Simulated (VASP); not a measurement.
These are optB88-vdW, VASP's PBE PAW potentials (set 64) (plane waves; VASP) values and carry that method's errors.

Input for VASP

POSCAR:
```
CdI2
1.0
  2.1472874544  -3.7192112686   0.0000000000
  2.1472874544   3.7192112686   0.0000000000
  0.0000000000   0.0000000000   6.9215376970
Cd I
1 2
direct
  0.0000000000   0.0000000000   0.0000000000
  0.3333330000   0.6666670000   0.2511632540
  0.6666670000   0.3333330000   0.7488367460
```

**INCAR**
```
ENCUT = 520   ! plane-wave cut-off (eV)
LASPH = .TRUE.   ! aspherical one-centre terms
AGGAC = 0.0
LMAXMIX = 4   ! l cut-off of mixed one-centre charges
NELM = 100
ISIF = 3
EDIFFG = -0.02   ! ionic stop
LWAVE = .FALSE.
ISMEAR = 0   ! Gaussian
NSW = 60
GGA = BO
SIGMA = 0.05   ! width (eV)
ALGO = Normal   ! blocked Davidson
PARAM2 = 0.22
PARAM1 = 0.1833333333
LCHARG = .FALSE.
EDIFF = 1E-6
SYSTEM = CdI2
IBRION = 2
PREC = Accurate
LUSE_VDW = .TRUE.
LREAL = .FALSE.
```

KPOINTS:
```
Automatic mesh
0
Gamma
6 6 3
0 0 0
```

POTCAR, in this order: Cd I (PBE.64 set). Program: vasp_std.

Problem. Predict the energy per atom (σ→0).

Solution. 
```
Property                       Value
---------------------  -------------
energy per atom (σ→0)  0.532 eV/atom
```

**OSZICAR**
```
...
DAV:   6     0.156990858850E+01    0.34932E+00   -0.77940E-01   610   0.866E+00    0.500E+00
DAV:   7     0.159511115071E+01    0.25203E-01   -0.22780E-01   672   0.302E+00    0.213E+00
DAV:   8     0.159464008510E+01   -0.47107E-03   -0.25366E-02   622   0.187E+00    0.362E-01
DAV:   9     0.159463056773E+01   -0.95174E-05   -0.32328E-03   691   0.630E-01    0.103E-01
DAV:  10     0.159458994623E+01   -0.40622E-04   -0.34871E-04   628   0.210E-01    0.368E-02
DAV:  11     0.159456961816E+01   -0.20328E-04   -0.41026E-05   688   0.591E-02    0.158E-02
DAV:  12     0.159456978399E+01    0.16583E-06   -0.21856E-06   617   0.134E-02
   1 F= 0.15945698E+01 E0= 0.15945698E+01  d E =0.159457E+01
```

The compound is CdI2 in the 1T layered structure. It was relaxed first. The start is the result of an earlier pass.
